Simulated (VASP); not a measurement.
Method: optB86b-vdW, VASP's PBE PAW potentials (set 64) (plane waves; VASP 6.6.1).

VASP input:

INCAR:
```
SYSTEM = Tl
PREC = Accurate
ENCUT = 520
EDIFF = 1E-7
NELM = 100
ALGO = Normal
LREAL = .FALSE.
LASPH = .TRUE.
ISMEAR = 0
SIGMA = 0.05
GGA = MK
PARAM1 = 0.1234
PARAM2 = 1.0
LUSE_VDW = .TRUE.
AGGAC = 0.0
LMAXMIX = 4
LWAVE = .FALSE.
LCHARG = .FALSE.
LORBIT = 11
ICHARG = 11
```

File KPOINTS:
```
k-points along high-symmetry lines
10
Line-mode
Reciprocal
  0.000000   0.000000   0.000000 ! GAMMA
 -0.000000   0.500000   0.000000 ! M

 -0.000000   0.500000   0.000000 ! M
 -0.333333   0.666667   0.000000 ! K

 -0.333333   0.666667   0.000000 ! K
  0.000000   0.000000   0.000000 ! GAMMA

  0.000000   0.000000   0.000000 ! GAMMA
  0.000000   0.000000   0.500000 ! A

  0.000000   0.000000   0.500000 ! A
 -0.000000   0.500000   0.500000 ! L

 -0.000000   0.500000   0.500000 ! L
 -0.333333   0.666667   0.500000 ! H

 -0.333333   0.666667   0.500000 ! H
  0.000000   0.000000   0.500000 ! A

 -0.000000   0.500000   0.500000 ! L
 -0.000000   0.500000   0.000000 ! M

 -0.333333   0.666667   0.500000 ! H
 -0.333333   0.666667   0.000000 ! K
```

File POSCAR:
```
Tl
1
    1.7473689660    -3.0265319347     0.0000000000
    1.7473689660     3.0265319347     0.0000000000
    0.0000000000     0.0000000000     5.5932316371
Tl
2
Direct
  0.3333330000   0.6666670000   0.2500000000
  0.6666670000   0.3333330000   0.7500000000
```

POTCAR, in this order: Tl_d (PBE.64 set). Program: vasp_std. Read from the step before: CHGCAR.

What VASP printed:

**OSZICAR**
```
       N       E                     dE             d eps       ncg     rms          rms(c)
DAV:   1     0.131834176647E+03    0.13183E+03   -0.14501E+04  3084   0.144E+03
DAV:   2     0.290823644911E+01   -0.12893E+03   -0.12752E+03  3260   0.295E+02
DAV:   3     0.907142516790E+00   -0.20011E+01   -0.19628E+01  3726   0.325E+01
DAV:   4     0.893919400678E+00   -0.13223E-01   -0.13222E-01  3472   0.249E+00
DAV:   5     0.893758876086E+00   -0.16052E-03   -0.16052E-03  3601   0.286E-01
DAV:   6     0.893755924370E+00   -0.29517E-05   -0.29522E-05  3480   0.359E-02
DAV:   7     0.893755853092E+00   -0.71277E-07   -0.70755E-07  3563   0.552E-03
   1 F= 0.89375585E+00 E0= 0.89444931E+00  d E =-.138692E-02
```

### OUTCAR
```
 val. band max:        5.5781183169   @ k =  -0.3333   0.6667   0.3333

 cond. band min:       5.5974679022   @ k =  -0.2593   0.5185   0.5000



 k-point     1 :       0.0000    0.0000    0.0000
  band No.  band energies     occupation
      1      -5.6052      2.00000
      2      -5.4069      2.00000
      3      -5.3888      2.00000
      4      -5.3888      2.00000
      5      -5.3404      2.00000
      6      -5.3404      2.00000
      7      -5.2799      2.00000
      8      -5.2799      2.00000
      9      -4.9694      2.00000
     10      -4.9694      2.00000
     11      -3.7349      2.00000
     12       0.9100      2.00000
     13       3.4213      2.00000
     14      13.8014      0.00000
     15      13.8014      0.00000
     16      15.8038      0.00000
     17      15.8039      0.00000

 k-point     2 :       0.0000    0.0556    0.0000
  band No.  band energies     occupation
      1      -5.5952      2.00000
      2      -5.4229      2.00000
      3      -5.3764      2.00000
      4      -5.3701      2.00000
      5      -5.3411      2.00000
      6      -5.3289      2.00000
      7      -5.2868      2.00000
      8      -5.2856      2.00000
      9      -4.9812      2.00000
     10      -4.9671      2.00000
     11      -3.6786      2.00000
     12       0.9460      2.00000
     13       3.4942      2.00000
     14      13.0788      0.00000
     15      13.5164      0.00000
     16      15.2169      0.00000
     17      15.9735      0.00000

 k-point     3 :       0.0000    0.1111    0.0000
  band No.  band energies     occupation
      1      -5.5731      2.00000
      2      -5.4414      2.00000
      3      -5.3511      2.00000
      4      -5.3408      2.00000
      5      -5.3306      2.00000
      6      -5.3076      2.00000
      7      -5.3013      2.00000
      8      -5.2954      2.00000
      9      -5.0134      2.00000
     10      -4.9608      2.00000
     11      -3.5079      2.00000
     12       1.0549      2.00000
...
```

The density is held fixed in this step, so its total energy and stress have no physical meaning. Unless said otherwise, spin-orbit coupling is left out, though it shifts the bands of the heavy elements here.

The crystal is elemental Tl in the hcp structure, a metal: the "val. band max" and "cond. band min" printed above are only the levels next to the Fermi level among the sampled k-points, not the edges of a gap. It was relaxed first.
